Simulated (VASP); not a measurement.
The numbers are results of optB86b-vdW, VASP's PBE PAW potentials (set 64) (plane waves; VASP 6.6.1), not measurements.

Input for VASP

KPOINTS:
```
k-points along high-symmetry lines
15
Line-mode
Reciprocal
  0.000000   0.000000   0.000000 ! GAMMA
  0.500000   0.000000   0.500000 ! X

  0.500000   0.000000   0.500000 ! X
  0.625000   0.250000   0.625000 ! U

  0.375000   0.375000   0.750000 ! K
  0.000000   0.000000   0.000000 ! GAMMA

  0.000000   0.000000   0.000000 ! GAMMA
  0.500000   0.500000   0.500000 ! L

  0.500000   0.500000   0.500000 ! L
  0.500000   0.250000   0.750000 ! W

  0.500000   0.250000   0.750000 ! W
  0.500000   0.000000   0.500000 ! X
```

**POSCAR**
```
Ca
1.0
  0.0000000000   2.7319699558   2.7319699558
  2.7319699558   0.0000000000   2.7319699558
  2.7319699558   2.7319699558   0.0000000000
Ca
1
Cartesian
  0.0000000000   0.0000000000   0.0000000000
```

**INCAR**
```
! general
SYSTEM   = Ca
PREC     = Accurate
ENCUT    = 520
LREAL    = .False.
LASPH    = .True.
ICHARG   = 11

! electronic loop
EDIFF    = 1E-7
NELM     = 100
ALGO     = Normal

! smearing
ISMEAR   = 0
SIGMA    = 0.05

! functional
GGA      = MK
LUSE_VDW = .True.
AGGAC    = 0.0
PARAM1   = 0.1234
PARAM2   = 1.0

! output
LWAVE    = .False.
LCHARG   = .False.
LORBIT   = 11
```

POTCAR, in this order: Ca_sv (PBE.64 set). Program: vasp_std. Read from the step before: CHGCAR.

Output of the run:

**OSZICAR**
```
       N       E                     dE             d eps       ncg     rms          rms(c)
DAV:   1     0.646331549518E+02    0.64633E+02   -0.51544E+03  1620   0.101E+03
DAV:   2     0.158959255427E+01   -0.63044E+02   -0.62729E+02  1677   0.228E+02
DAV:   3     0.327619274512E+00   -0.12620E+01   -0.12434E+01  2616   0.339E+01
DAV:   4     0.283814261949E+00   -0.43805E-01   -0.43775E-01  2302   0.476E+00
DAV:   5     0.283127467800E+00   -0.68679E-03   -0.68648E-03  2679   0.375E-01
DAV:   6     0.283123870372E+00   -0.35974E-05   -0.35971E-05  2138   0.272E-02
DAV:   7     0.283123808380E+00   -0.61992E-07   -0.62027E-07  2753   0.253E-03
   1 F= 0.28312381E+00 E0= 0.28437514E+00  d E =-.250266E-02
```

**OUTCAR**
```
 val. band max:        2.0333033299   @ k =   0.3750   0.3750   0.7500

 cond. band min:       2.0664548692   @ k =   0.5000   0.3214   0.6786



 k-point     1 :       0.0000    0.0000    0.0000
  band No.  band energies     occupation
      1     -39.8054      2.00000
      2     -20.7946      2.00000
      3     -20.7946      2.00000
      4     -20.7946      2.00000
      5      -2.0361      2.00000
      6       4.3899      0.00000
      7       4.3899      0.00000
      8       4.3899      0.00000
      9       5.4878      0.00000

 k-point     2 :       0.0357    0.0000    0.0357
  band No.  band energies     occupation
      1     -39.8051      2.00000
      2     -20.7966      2.00000
      3     -20.7953      2.00000
      4     -20.7953      2.00000
      5      -2.0060      2.00000
      6       4.3575      0.00000
      7       4.4019      0.00000
      8       4.4019      0.00000
      9       5.4603      0.00000

 k-point     3 :       0.0714    0.0000    0.0714
  band No.  band energies     occupation
      1     -39.8043      2.00000
      2     -20.8024      2.00000
      3     -20.7974      2.00000
      4     -20.7974      2.00000
      5      -1.9163      2.00000
      6       4.2645      0.00000
      7       4.4380      0.00000
      8       4.4380      0.00000
      9       5.3673      0.00000

 k-point     4 :       0.1071    0.0000    0.1071
  band No.  band energies     occupation
      1     -39.8030      2.00000
      2     -20.8116      2.00000
      3     -20.8009      2.00000
      4     -20.8009      2.00000
      5      -1.7682      2.00000
      6       4.1218      0.00000
      7       4.4987      0.00000
      8       4.4987      0.00000
      9       5.2210      0.00000

 k-point     5 :       0.1429    0.0000    0.1429
  band No.  band energies     occupation
      1     -39.8013      2.00000
      2     -20.8239      2.00000
      3     -20.8054      2.00000
      4     -20.8054      2.00000
...
```

The density is held fixed in this step, so its total energy and stress have no physical meaning.

The crystal is Ca in the fcc structure, a metal. The "val. band max" and "cond. band min" in the output are only the nearest filled and empty levels among the sampled k-points, not the edges of a band gap. It was relaxed first, which changed the volume by -6 %.
